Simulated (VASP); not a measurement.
# GdO (F-43m) in VASP: notebook

GdO is run at these levels: r2SCAN, PBE; tasks: single point.

All numbers are computed with VASP 6.6.1; they aren't measurements. Logs are shortened: lines on timing, memory, paths and dates and some standing lists are left out, and cuts for length are marked.

### 1 The cell of the first run

Symmetry: F-43m, No. 216, cubic system. The conventional cell has a = 5.360 Å, b = 5.360 Å, c = 5.360 Å, α = 90.00°, β = 90.00°, γ = 90.00°. Within 3.1 Å of Gd (site symmetry -43m) lie 4 O at 2.32 Å. Within 3.1 Å of O (site symmetry -43m) lie 4 Gd at 2.32 Å.

### 2 Single point, r2SCAN, collinear spin, ferromagnetic start

POSCAR

```
GdO
1.0
    0.0000000000      2.6798210696      2.6798210696
    2.6798210696      0.0000000000      2.6798210696
    2.6798210696      2.6798210696      0.0000000000
Gd O
1 1
Direct
    0.0000000000      0.0000000000      0.0000000000
    0.2500000000      0.2500000000      0.2500000000
```

INCAR.step1

```
PREC     = Accurate       # precision mode
ENCUT    = 520            # plane-wave cutoff, eV
ISMEAR   = 0              # smearing method
SIGMA    = 0.05           # smearing width, eV
LREAL    = False          # projectors in reciprocal space
LASPH    = True           # aspherical terms in the spheres
NELM     = 150            # most SCF steps
ISPIN    = 2              # spin polarisation
MAGMOM   = 7.72 0         # initial moments
LMAXMIX  = 6              # l up to which the mixer works
NBANDS   = 23             # bands
GGA      = PE             # functional
ALGO     = Normal         # electronic algorithm
EDIFF    = 1E-4           # SCF threshold, eV
LWAVE    = True           # write WAVECAR
LCHARG   = False          # write CHGCAR
```

INCAR.step2

```
PREC     = Accurate       # precision mode
ENCUT    = 520            # plane-wave cutoff, eV
EDIFF    = 1E-7           # SCF threshold, eV
ISMEAR   = 0              # smearing method
SIGMA    = 0.05           # smearing width, eV
LREAL    = False          # projectors in reciprocal space
LASPH    = True           # aspherical terms in the spheres
NELM     = 150            # most SCF steps
ALGO     = Normal         # electronic algorithm
ISIF     = 2              # what is computed and relaxed
LWAVE    = False          # write WAVECAR
LCHARG   = False          # write CHGCAR
ISPIN    = 2              # spin polarisation
MAGMOM   = 7.72 0         # initial moments
LORBIT   = 11             # projections on sites
LMAXMIX  = 6              # l up to which the mixer works
METAGGA  = R2SCAN         # meta-GGA
LMIXTAU  = True         
NBANDS   = 23             # bands
ISTART   = 1
```

KPOINTS

```
regular mesh
0
Gamma
  12 12 12
```

Potentials or basis: VASP PAW PBE potentials, release 64 (Gd, O).

Run with:

```console
cat potpaw_PBE.64/Gd/POTCAR potpaw_PBE.64/O/POTCAR > POTCAR
cp INCAR.step1 INCAR
mpirun -np 1 vasp_std > vasp.out
cp INCAR.step2 INCAR
mpirun -np 1 vasp_std > vasp.out
```

OUTCAR:

```text
PREC = Accurate
   ENCUT = 520
   EDIFF = 1E-7
   ISMEAR = 0
   LREAL = False
   LASPH = True
   NELM = 150
   ISIF = 2
   ISPIN = 2
   LORBIT = 11
   METAGGA = R2SCAN
   ISTART = 1

 ion  position               nearest neighbor table
   1  0.000  0.000  0.000-   2 2.32   2 2.32   2 2.32   2 2.32
   2  0.250  0.250  0.250-   1 2.32   1 2.32   1 2.32   1 2.32

  LATTYP: Found a face centered cubic cell.
 ALAT       =     5.3596421392

  Lattice vectors:

 A1 = (   0.0000000000,   2.6798210696,   2.6798210696)
 A2 = (   2.6798210696,   0.0000000000,   2.6798210696)
 A3 = (   2.6798210696,   2.6798210696,   0.0000000000)

Analysis of symmetry for initial positions (statically):
=====================================================================
 Subroutine PRICEL returns:
 Original cell was already a primitive cell.

 Routine SETGRP: Setting up the symmetry group for a
 face centered cubic supercell.

 Subroutine GETGRP returns: Found 24 space group operations
 (whereof 24 operations were pure point group operations)
 out of a pool of 48 trial point group operations.

The static configuration has the point symmetry T_d .

Analysis of symmetry for dynamics (positions and initial velocities):
=====================================================================
 Subroutine PRICEL returns:
 Original cell was already a primitive cell.

 Routine SETGRP: Setting up the symmetry group for a
 face centered cubic supercell.

 Subroutine GETGRP returns: Found 24 space group operations
 (whereof 24 operations were pure point group operations)
 out of a pool of 48 trial point group operations.

The dynamic configuration has the point symmetry T_d .

Analysis of structural, dynamic, and magnetic symmetry:
=====================================================================
 Subroutine PRICEL returns:
 Original cell was already a primitive cell.

 Routine SETGRP: Setting up the symmetry group for a
 face centered cubic supercell.

 Subroutine GETGRP returns: Found 24 space group operations
 (whereof 24 operations were pure point group operations)
 out of a pool of 48 trial point group operations.

The overall configuration has the point symmetry T_d .

 Subroutine INISYM returns: Found 24 space group operations
 (whereof 24 operations are pure point group operations),
 and found     1 'primitive' translations

----------------------------------------------------------------------------------------

                                     Primitive cell

  volume of cell :      38.4900
[... 113 lines left out ...]
   LORBIT       =     11    0 simple, 1 ext, 2 COOP (PROOUT), +10 PAW based schemes
   METAGGA = R2SCAN    functional components
   LHFCALC =     F    Hartree Fock is set to
   AEXX    =    0.0000 exact exchange contribution
   IVDW    =     0    specifies the selected vdW correction
   LEPSILON=     F    determine dielectric tensor
   LRPA    =     F    only Hartree local field effects (RPA)
 spin polarized calculation
 Gauss-broadening in eV      SIGMA  =   0.05
  energy-cutoff  :      520.00
  volume of cell :       38.49
 maximum number of plane-waves:      1056
   NGX = 15   NGY = 15   NGZ = 15

 number of electron      23.9999997 magnetization       7.9317114

 Free energy of the ion-electron system (eV)
  ---------------------------------------------------
  ext. energy  EPLUGINS =         0.00000000
  ---------------------------------------------------
  free energy    TOTEN  =       -52.89592263 eV

  energy without entropy =      -52.89477299  energy(sigma->0) =      -52.89534781

 E-fermi :   4.0920     XC(G=0): -10.7830

 val. band max:        4.0891817115   @ k =   0.5000   0.0000   0.0000
 cond. band min:       4.0965660023   @ k =  -0.3333   0.0833   0.0000
 fundamental gap:      0.0073842908
 Fermi energy:         4.0919676084

 spin component 1

 k-point     1 :       0.0000    0.0000    0.0000
  band No.  band energies     occupation
      1     -43.4021      1.00000
      2     -19.8966      1.00000
      3     -19.8965      1.00000
      4     -19.8965      1.00000
      5     -16.6088      1.00000
      6      -2.3795      1.00000
[... 613 lines left out ...]
     22      12.2276      0.00000
     23      15.9398      0.00000

 [... further k-points ...]

 spin component 2

 k-point     1 :       0.0000    0.0000    0.0000
  band No.  band energies     occupation
      1     -39.5334      1.00000
      2     -17.1450      1.00000
      3     -17.1450      1.00000
      4     -17.1450      1.00000
      5     -16.4531      1.00000
      6      -1.7000      1.00000
[... 613 lines left out ...]
     22      13.9817      0.00000
     23      17.5825      0.00000

 [... further k-points ...]

------------------------ aborting loop because EDIFF is reached ----------------------------------------

  FORCE on cell =-STRESS in cart. coord.  units (eV):
  Direction    XX          YY          ZZ          XY          YZ          ZX
  --------------------------------------------------------------------------------------
  -------------------------------------------------------------------------------------
  Total        0.0010018      0.0010018      0.0010018      0.0000000      0.0000000     -0.0000000
  in kB        0.0417020      0.0417020      0.0417020      0.0000000      0.0000000     -0.0000000
  external PRESSURE =       0.0417020 kB  Pullay stress =       0.0000000 kB

 VOLUME and BASIS-vectors are now :
 -----------------------------------------------------------------------------
  energy-cutoff  :      520.00
  volume of cell :       38.49
      direct lattice vectors                 reciprocal lattice vectors
     0.000000000  2.679821070  2.679821070    -0.186579621  0.186579621  0.186579621
     2.679821070  0.000000000  2.679821070     0.186579621 -0.186579621  0.186579621
     2.679821070  2.679821070  0.000000000     0.186579621  0.186579621 -0.186579621

 POSITION                                       TOTAL-FORCE (eV/Angst)
 -----------------------------------------------------------------------------------
      0.00000      0.00000      0.00000         0.000000      0.000000      0.000000
      1.33991      1.33991      1.33991        -0.000000     -0.000000     -0.000000
 -----------------------------------------------------------------------------------
    total drift:                               -0.000000     -0.000000     -0.000000

  FREE ENERGIE OF THE ION-ELECTRON SYSTEM (eV)
  ---------------------------------------------------
  free  energy   TOTEN  =       -52.8959226255 eV

  energy  without entropy=      -52.8947729867  energy(sigma->0) =      -52.89534781

 total charge

# of ion       s       p       d       f       tot
--------------------------------------------------
    1        2.038   5.670   0.497   6.980  15.186
    2        1.572   3.473   0.000   0.000   5.044
--------------------------------------------------
tot          3.610   9.143   0.497   6.980  20.230

 magnetization (x)

# of ion       s       p       d       f       tot
--------------------------------------------------
    1        0.001  -0.102   0.205   6.884   6.988
    2        0.006   0.018   0.000   0.000   0.024
--------------------------------------------------
tot          0.007  -0.084   0.205   6.884   7.012
```

It took 5.3 min on 1 thread of Intel Xeon Platinum 8559C (Emerald Rapids), shared host; peak memory 0.27 GiB.

What came out:

- Free energy: -52.8959 eV
- Pressure: 0.0 GPa
- Net moment: 7.93 μB per cell
- Site moments: Gd +6.99; O +0.02 μB
- Valence electrons inside the program's atomic spheres: Gd 15.19; O 5.04

Caveat: the PAW data sets were made with another functional, which shifts forces and pressure a little; spin-orbit coupling is left out, which moves the levels of the heavy elements; a cell with one magnetic atom can't hold antiferromagnetic order, which such compounds often take; semilocal functionals describe open f shells poorly, which spoils levels, moments and volumes. The state reached can hang on the start; a lower one may exist.

### 3 Single point, PBE, collinear spin, ferromagnetic start

This run uses another cell than the first one, of 19.88 Å³/atom.

INCAR

```
SYSTEM = GdO
ALGO     = Normal         ! electronic algorithm
EDIFF    = 1E-6           ! SCF threshold, eV
ENCUT    = 520            ! plane-wave cutoff, eV
GGA      = PE             ! functional
ISIF     = 2              ! what is computed and relaxed
ISMEAR   = 0              ! smearing method
ISPIN    = 2              ! spin polarisation
LASPH    = .TRUE.         ! aspherical terms in the spheres
LCHARG   = .TRUE.         ! write CHGCAR
LELF     = .TRUE.         ! ELF
LMAXMIX  = 6              ! l up to which the mixer works
LORBIT   = 11             ! projections on sites
LREAL    = .FALSE.        ! projectors in reciprocal space
LVHAR    = .TRUE.       
LWAVE    = .FALSE.        ! write WAVECAR
MAGMOM   = 7 0            ! initial moments
NBANDS   = 23             ! bands
NELM     = 150            ! most SCF steps
PREC     = Accurate       ! precision mode
SIGMA    = 0.05           ! smearing width, eV
```

KPOINTS

```
k-points
0
G
  6 6 6
  0 0 0
```

POSCAR

```
GdO
1.0
    0.0000000000      2.7089702674      2.7089702674
    2.7089702674      0.0000000000      2.7089702674
    2.7089702674      2.7089702674      0.0000000000
Gd O
1 1
Direct
    0.0000000000      0.0000000000      0.0000000000
    0.2500000000      0.2500000000      0.2500000000
```

Potentials or basis: VASP PAW PBE potentials, release 64 (Gd, O).

Run with:

```console
cat potpaw_PBE.64/Gd/POTCAR potpaw_PBE.64/O/POTCAR > POTCAR
mpirun -np 1 vasp_std > vasp.out
```

Wall time 30 s (1 thread of Intel Xeon Platinum 8559C (Emerald Rapids), shared host); peak memory 0.19 GiB.

It converged, with:

| Quantity | Value |
| --- | --- |
| Free energy | -22.0381 eV |
| Pressure | -1.5 GPa |
| Net moment | 7.52 μB per cell |
| Site moments | Gd +6.86; O -0.02 μB |
| Valence electrons inside the program's atomic spheres | Gd 15.21; O 4.99 |

Levels at points of the mesh, in eV from the Fermi level:
Spin up:
| k point | band 14 | band 15 | band 16 | band 17 | band 18 | band 19 |
| --- | --- | --- | --- | --- | --- | --- |
| (0.00, 0.00, 0.00) | -4.66 | -4.66 | -2.20 | 2.55 | 2.55 | 4.45 |
| (0.50, 0.00, 0.00) | -4.54 | -4.54 | 0.19 | 2.41 | 2.41 | 2.96 |
| (0.50, 0.50, 0.00) | -4.15 | -4.15 | -0.88 | 1.01 | 4.10 | 4.59 |
Spin down:
```csv
k point,band 5,band 6,band 7,band 8,band 9,band 10,band 11,band 12
"(0.00, 0.00, 0.00)",-19.41,-5.55,-5.55,-5.55,-1.47,0.40,0.40,0.40
"(0.50, 0.00, 0.00)",-18.17,-5.16,-5.16,-5.16,0.10,0.29,0.45,0.45
"(0.50, 0.50, 0.00)",-17.83,-6.09,-4.49,-4.49,0.24,0.30,0.42,0.44
```

Caveat: spin-orbit coupling is left out, which moves the levels of the heavy elements; a cell with one magnetic atom can't hold antiferromagnetic order, which such compounds often take; semilocal functionals describe open f shells poorly, which spoils levels, moments and volumes.
